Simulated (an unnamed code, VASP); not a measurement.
# Ti2MoCSeOF2 (2H-MoOSe under Ti2CF2 MXene, AA'): VASP beside the unnamed code, part 2 of 2

Aim: how closely do two programs agree when they are given the same cell, functional and k mesh? Of the first pair: The structure shown is the start of the unnamed-code relaxation below; VASP solves that cell, so the two are compared at the walk's first step.

VASP 6.6.1 and the unnamed code.

So far: Starting point; the unnamed code: relaxation, PBE with D3(BJ).

## (3) VASP: single point, PBE with D3(BJ), start cell, pair 1

Level of this step: PBE with D3(BJ), no spin polarisation; plane waves and PAW (Se, Mo_sv, O, F, Ti_sv, C) (VASP).

The same cell, functional, mesh and smearing now go to VASP, with its own data sets.

Lines of VASP's logs that name or quote its potential files are left out.

The input, INCAR:

```
SYSTEM = Ti2MoCSeOF2
PREC = Accurate
ENCUT = 520
EDIFF = 1E-06
NELM = 120
ISMEAR = -1
SIGMA = 0.05
LREAL = .FALSE.
ALGO = Normal
GGA = PE
IVDW = 12
NBANDS = 42
LASPH = .TRUE.
LORBIT = 11
LWAVE = .FALSE.
LCHARG = .FALSE.
ISIF = 2
LDIPOL = .TRUE.
IDIPOL = 3
DIPOL = 0.5 0.5 0.332
LVHAR = .TRUE.
GGA_COMPAT = .FALSE.
NELMDL = -8
KPAR = 2
```

The input, POSCAR:

```
Ti2MoCSeOF2
1.0
    3.0870460000      0.0000000000      0.0000000000
   -1.5435230000      2.6734600000      0.0000000000
    0.0000000000      0.0000000000     43.8831560000
Se Mo O F Ti C
1 1 1 2 2 1
Direct
    0.3333333957      0.6666667913      0.2050900806
    0.0000000624      0.0000001246      0.2485766521
    0.3333333957      0.6666667913      0.2726804107
    0.0000000624      0.0000001246      0.3364862135
    0.6666667290      0.3333334580      0.4339154185
    0.6666667290      0.3333334580      0.3573251432
    0.0000000624      0.0000001246      0.4130764888
    0.3333333957      0.6666667913      0.3852008046
```

The input, KPOINTS:

```
Automatic mesh
0
Gamma
12 12 1
0 0 0
```

Potentials, in the order of the species: Se, Mo_sv, O, F, Ti_sv and C (PBE family, release 64).

Started as:

```bash
> mpirun -np 2 vasp_std
```

Numbers of over 12 decimals in the logs are rounded to 6 here.

The program printed:

```text
[banner, memory and clock lines left out]
running    2 mpi-ranks, on    1 nodes
 distrk:  each k-point on    1 cores,    2 groups
 distr:  one band on    1 cores,    1 groups

 POSCAR found type information on POSCAR SeMoO F TiC
 POSCAR found :  6 types and       8 ions
 LDA part: xc-table for (Slater+PW92), standard interpolation
 POSCAR, INCAR and KPOINTS ok, starting setup
 FFT: planning ... GRIDC
 FFT: planning ... GRID_SOFT
 FFT: planning ... GRID
 WAVECAR not read
 entering main loop
       N       E                     dE             d eps       ncg     rms          rms(c)
DAV:   1     0.801058615364E+03    0.80106E+03   -0.34872E+04  1964   0.142E+03
DAV:   2     0.346286818316E+02   -0.76643E+03   -0.74522E+03  1950   0.417E+02
DAV:   3    -0.663157239603E+02   -0.10094E+03   -0.99707E+02  2216   0.152E+02
DAV:   4    -0.745879262703E+02   -0.82722E+01   -0.82308E+01  2618   0.388E+01
DAV:   5    -0.749931414111E+02   -0.40522E+00   -0.40505E+00  2256   0.711E+00
DAV:   6    -0.750051288328E+02   -0.11987E-01   -0.11984E-01  2480   0.137E+00
DAV:   7    -0.750056271097E+02   -0.49828E-03   -0.49812E-03  2296   0.221E-01
DAV:   8    -0.750056368546E+02   -0.97450E-05   -0.97378E-05  2456   0.342E-02    0.339E+01
DAV:   9    -0.621191592554E+02    0.12886E+02   -0.10733E+02  2084   0.626E+01    0.111E+01
DAV:  10    -0.619939376227E+02    0.12522E+00   -0.27848E+01  2080   0.265E+01    0.104E+01
DAV:  11    -0.682000492601E+02   -0.62061E+01   -0.91830E+01  2154   0.238E+01    0.138E+01
DAV:  12    -0.653636408706E+02    0.28364E+01   -0.79524E+01  2248   0.175E+01    0.206E+01
DAV:  13    -0.614757119871E+02    0.38879E+01   -0.57991E+01  2342   0.133E+01    0.380E+00
DAV:  14    -0.610761060572E+02    0.39961E+00   -0.28965E+00  2246   0.785E+00    0.249E+00
[...]
DAV:  36    -0.609561182444E+02   -0.39405E-04   -0.18898E-05  1950   0.264E-02    0.112E-02
DAV:  37    -0.609561539664E+02   -0.35722E-04   -0.55947E-06  1712   0.139E-02    0.292E-02
DAV:  38    -0.609561487037E+02    0.52627E-05   -0.18491E-06  1376   0.922E-03    0.185E-02
DAV:  39    -0.609561441553E+02    0.45484E-05   -0.31355E-06  1468   0.109E-02    0.324E-03
DAV:  40    -0.609561516362E+02   -0.74810E-05   -0.52474E-07  1180   0.396E-03    0.653E-03
DAV:  41    -0.609561538488E+02   -0.22126E-05   -0.42083E-07  1154   0.318E-03    0.246E-03
DAV:  42    -0.609561569958E+02   -0.31470E-05   -0.36528E-07  1146   0.331E-03    0.679E-03
DAV:  43    -0.609561577522E+02   -0.75636E-06   -0.35584E-07  1102   0.307E-03
   1 F= -.62980023E+02 E0= -.62966688E+02  d E =-.266701E-01
```

Parts of OUTCAR (step 3):

```text
ion  position               nearest neighbor table
   1  0.333  0.667  0.205-   2 2.61   2 2.61   2 2.61
   2  0.000  0.000  0.249-   3 2.07   3 2.07   3 2.07   1 2.61   1 2.61   1 2.61
   3  0.333  0.667  0.273-   2 2.07   2 2.07   2 2.07
   4  0.000  0.000  0.336-   6 2.00   6 2.00   6 2.00
   5  0.667  0.333  0.434-   7 2.00   7 2.00   7 2.00
   6  0.667  0.333  0.357-   4 2.00   4 2.00   4 2.00   8 2.16   8 2.16   8 2.16
   7  0.000  0.000  0.413-   5 2.00   5 2.00   5 2.00   8 2.16   8 2.16   8 2.16
   8  0.333  0.667  0.385-   6 2.16   6 2.16   6 2.16   7 2.16   7 2.16   7 2.16

  LATTYP: Found a hexagonal cell.
 ALAT       =     3.0870460000
 C/A-ratio  =    14.2152582112

 Subroutine GETGRP returns: Found  6 space group operations
 (whereof  6 operations were pure point group operations)

The static configuration has the point symmetry C_3v.

 Found     19 irreducible k-points:

   k-points           NKPTS =     19   k-points in BZ     NKDIM =     19   number of bands    NBANDS=     42

   dimension x,y,z NGX =    24 NGY =   24 NGZ =  336
   dimension x,y,z NGXF=    48 NGYF=   48 NGZF=  672

   ENCUT  =  520.0 eV  38.22 Ry    6.18 a.u.   5.74  5.74 81.59*2*pi/ulx,y,z

   NELECT =      68.0000    total number of electrons

 k-points in reciprocal lattice and weights: Automatic mesh
   0.00000000  0.00000000  0.00000000       0.007
   0.08333333 -0.00000000  0.00000000       0.042
   0.16666667 -0.00000000  0.00000000       0.042
   0.25000000 -0.00000000  0.00000000       0.042
   0.33333333 -0.00000000  0.00000000       0.042
   0.41666667  0.00000000  0.00000000       0.042
   0.50000000 -0.00000000  0.00000000       0.021
   0.08333333  0.08333333  0.00000000       0.042
   0.16666667  0.08333333  0.00000000       0.083
[...]
0.33333333  0.25000000  0.00000000       0.083
   0.33333333  0.33333333  0.00000000       0.014

 dipolmoment           0.000000      0.000000     -0.059215 electrons x Angstroem

 average (electrostatic) potential at core
       1 -59.4657       2 -83.1134       3 -76.7642       4 -82.6667       5 -83.1046
       6 -81.6540       7 -81.5970       8 -54.1500

 E-fermi :   0.2722

 k-point     1 :       0.0000    0.0000    0.0000
  band No.  band energies     occupation
    ...
     31      -1.6481      2.00000
     32      -1.6481      2.00000
     33      -0.3166      1.99998
     34       0.1545      1.82661
     35       0.1545      1.82661
     36       0.5457      0.00838
     37       1.3126      0.00000
     38       1.3126      0.00000
     39       1.3795      0.00000
     40       1.8017      0.00000
    ...

 k-point     2 :       0.0833   -0.0000    0.0000
  band No.  band energies     occupation
    ...
     30      -1.9584      2.00000
     31      -1.7897      2.00000
     32      -1.7727      2.00000
     33      -0.4163      2.00000
     34       0.1291      1.89194
     35       0.3333      0.45497
     36       0.6399      0.00128
     37       1.2575      0.00000
     38       1.3658      0.00000
     39       1.5002      0.00000
    ...

 k-point     3 :       0.1667   -0.0000    0.0000
  band No.  band energies     occupation
    ...
     30      -2.7202      2.00000
     31      -2.0559      2.00000
     32      -1.9191      2.00000
     33      -0.8181      2.00000
     34      -0.1320      1.99938
     35       0.6935      0.00044
     36       0.8383      0.00002
     37       0.9592      0.00000
     38       1.2833      0.00000
     39       1.5436      0.00000
    ...

 Edisp (eV)   -2.02387

  Total       0.95640     0.95640    -0.43675    -0.00000     0.00000     0.00000
  in kB       4.23094     4.23094    -1.93212    -0.00000     0.00000     0.00000
  external pressure =        2.18 kB  Pullay stress =        0.00 kB

  energy-cutoff  :      520.00
  volume of cell :      362.17
      direct lattice vectors                 reciprocal lattice vectors
     3.087046000  0.000000000  0.000000000     0.323934272  0.187023557  0.000000000
    -1.543523000  2.673460000  0.000000000     0.000000000  0.374047115  0.000000000
     0.000000000  0.000000000 43.883156000     0.000000000  0.000000000  0.022787787

 POSITION                                       TOTAL-FORCE (eV/Angst)
 -----------------------------------------------------------------------------------
      0.00000      1.78231      9.00000        -0.000000     -0.000000      1.831982
      0.00000      0.00000     10.90833        -0.000000     -0.000000     -2.458352
      0.00000      1.78231     11.96608         0.000000      0.000000      0.786831
      0.00000      0.00000     14.76608        -0.000000     -0.000000     -3.108888
      1.54352      0.89115     19.04158         0.000000      0.000000      3.635698
      1.54352      0.89115     15.68056         0.000000     -0.000000      4.179511
      0.00000      0.00000     18.12710        -0.000000     -0.000000     -4.896218
      0.00000      1.78231     16.90383        -0.000000     -0.000000      0.029436
 -----------------------------------------------------------------------------------
    total drift:                               -0.000002     -0.003383     -0.000553

  FREE ENERGIE OF THE ION-ELECTRON SYSTEM (eV)
  ---------------------------------------------------
  free  energy   TOTEN  =       -62.9800227958 eV

  energy  without entropy=      -62.9533527190  energy(sigma->0) =      -62.96668776

 vacuum level on the upper side and lower side of the slab         2.449         3.748

 total charge
# of ion       s       p       d       tot
------------------------------------------
    1        1.491   2.278   0.060   3.829
    2        2.260   6.197   3.804  12.261
    3        1.570   3.408   0.000   4.978
    4        1.741   4.412   0.000   6.153
    5        1.740   4.417   0.000   6.157
    6        2.173   6.196   1.968  10.338
    7        2.173   6.193   2.001  10.367
    8        0.882   1.531   0.000   2.414
--------------------------------------------------
tot         14.031  34.632   7.833  56.497

[... 3 further parts left out ...]
```

This run has no spin polarisation, so a moment on Mo and Ti, if there is one, isn't seen.

## (4) Side by side

Known differences besides the potentials themselves: the unnamed code cuts the interaction across the vacuum, VASP repeats the sheet with a dipole correction (LDIPOL); the data sets hold 78 valence electrons in the unnamed code (on its default PAW (the set named soft_2) files) and 68 in VASP; the cutoff is 420 eV in the unnamed code and 520 eV in VASP. Total energies have different zeros and are not compared.

Forces (eV/Å; atoms numbered as in POSCAR):

```csv
atom,"unnamed code x, y, z","VASP x, y, z"
Se1,"0.000, 0.000, 1.860","0.000, 0.000, 1.832"
Mo2,"0.000, 0.000, -2.451","0.000, 0.000, -2.458"
O3,"0.000, 0.000, 0.753","0.000, 0.000, 0.787"
F4,"0.000, 0.000, -3.057","0.000, 0.000, -3.109"
F5,"0.000, 0.000, 3.584","0.000, 0.000, 3.636"
Ti6,"0.000, 0.000, 4.149","0.000, 0.000, 4.180"
Ti7,"0.000, 0.000, -4.866","0.000, 0.000, -4.896"
C8,"0.000, 0.000, 0.028","0.000, 0.000, 0.029"
```

The forces differ by 19 meV/Å r.m.s., which is 1.1 % of the r.m.s. force of 1.760 eV/Å (both taken over all components). Where the cell holds vacuum, a pressure given here is an average over it and none of the material.

## (5) the unnamed code: relaxation, PBE with D3(BJ)

This run makes the geometry at which the two programs are then compared.

The structure compared here is the end of the unnamed-code relaxation.

This is the run of step 2 again, met here at its other cell.

## (6) VASP: single point, PBE with D3(BJ), relaxed cell, pair 2

The same cell, functional, mesh and smearing now go to VASP, with its own data sets.

INCAR is that of step 3.

The input, POSCAR:

```
Ti2MoCSeOF2
1.0
    3.0383875442      0.0000000000      0.0000000000
   -1.5191937721      2.6313207998      0.0000000000
    0.0000000000      0.0000000000     43.8831558354
Se Mo O F Ti C
1 1 1 2 2 1
Direct
    0.3333333333      0.6666666667      0.2091020040
    1.0000000000      0.0000000000      0.2495311200
    0.3333333333      0.6666666667      0.2750189024
    1.0000000000      0.0000000000      0.3297304299
    0.6666666666      0.3333333334      0.4380979740
    0.6666666666      0.3333333334      0.3576719603
    1.0000000000      0.0000000000      0.4095423314
    0.3333333333      0.6666666667      0.3836564966
```

KPOINTS is that of step 3.

Started as:

```bash
> mpirun -np 2 vasp_std
```

The program printed:

```text
[... set-up lines as in an earlier step ...]
 entering main loop
       N       E                     dE             d eps       ncg     rms          rms(c)
DAV:   1     0.800613793786E+03    0.80061E+03   -0.35031E+04  1948   0.142E+03
DAV:   2     0.307514124629E+02   -0.76986E+03   -0.75185E+03  1932   0.423E+02
DAV:   3    -0.674536301963E+02   -0.98205E+02   -0.97094E+02  2186   0.151E+02
DAV:   4    -0.755444996116E+02   -0.80909E+01   -0.80600E+01  2656   0.383E+01
[...]
DAV:  34    -0.622597045227E+02    0.12178E-03   -0.11973E-04  2024   0.814E-02    0.148E-02
DAV:  35    -0.622597131377E+02   -0.86150E-05   -0.14628E-05  1784   0.198E-02    0.162E-02
DAV:  36    -0.622597139815E+02   -0.84379E-06   -0.14037E-06  1368   0.818E-03
   1 F= -.64379221E+02 E0= -.64368639E+02  d E =-.211629E-01
```

From OUTCAR (step 6):

```text
 Edisp (eV)   -2.11951

  Total       0.21283     0.21283     0.14679     0.00000     0.00000     0.00000
  in kB       0.97192     0.97192     0.67035     0.00000     0.00000     0.00000
  external pressure =        0.87 kB  Pullay stress =        0.00 kB

 POSITION                                       TOTAL-FORCE (eV/Angst)
 -----------------------------------------------------------------------------------
     -0.00000      1.75421      9.17606        -0.000000     -0.000000     -0.047621
      0.00000      0.00000     10.95021         0.000000     -0.000000      0.009573
     -0.00000      1.75421     12.06870         0.000000     -0.000000      0.036403
      0.00000      0.00000     14.46961         0.000000     -0.000000     -0.033141
      1.51919      0.87711     19.22512        -0.000000     -0.000000      0.023891
      1.51919      0.87711     15.69577        -0.000000      0.000000      0.000163
      0.00000      0.00000     17.97201         0.000000      0.000000      0.011119
     -0.00000      1.75421     16.83606         0.000000      0.000000     -0.000386
 -----------------------------------------------------------------------------------
    total drift:                                0.000001     -0.000001      0.001042

  FREE ENERGIE OF THE ION-ELECTRON SYSTEM (eV)
  ---------------------------------------------------
  free  energy   TOTEN  =       -64.3792208272 eV

  energy  without entropy=      -64.3580579418  energy(sigma->0) =      -64.36863938

[... 1 part as in an earlier step ...]

[... 2 further parts left out ...]
[key lines of the parts left out:]
E-fermi :  -0.6516
```

## (7) Differences

What differs besides the data sets and the points named for the pairs above, as far as they apply: the data sets hold 78 valence electrons in the unnamed code (on its default PAW (the set named soft_2) files) and 68 in VASP. Total energies have different zeros and are not compared.

The largest component of a force difference here is 48 meV/Å. Where the cell holds vacuum, a pressure given here is an average over it and none of the material.

## (8) Results

```json
{
 "r.m.s. force difference (single point, PBE with D3(BJ), start cell, pair 1)": "1.1 % of the r.m.s. force",
 "r.m.s. force difference (single point, PBE with D3(BJ), relaxed cell, pair 2)": "15 meV/Å"
}
```

What this shows: The r.m.s. force difference is 15 meV/Å (single point, PBE with D3(BJ), relaxed cell, pair 2), beyond the 12 meV/Å picked in this series as the mark of a large difference. The data sets hold unlike numbers of valence electrons (78 in the unnamed code and 68 in VASP), so part of the differences may come from the potentials. What causes the difference of the single point, PBE with D3(BJ), relaxed cell, pair 2 pair stays open here. Such differences can come from data sets, numerical settings and the points named under the comparisons, not from the functional's error against experiment.

[Lines on the potential files, build, host, timing and source positions are cut from VASP's logs without a mark.]

[Logs are printed without paths, hosts, clocks, repeated set-up lines and the standing remarks that a program may print on its own settings, such as how far it seeks lower states.]

[Hosts, paths, dates, database ids (printed as entryN), source tags and the programs' standing remarks are cut or masked in the printed files.]

[VASP runs that did not converge can be left out without a line of their own.]
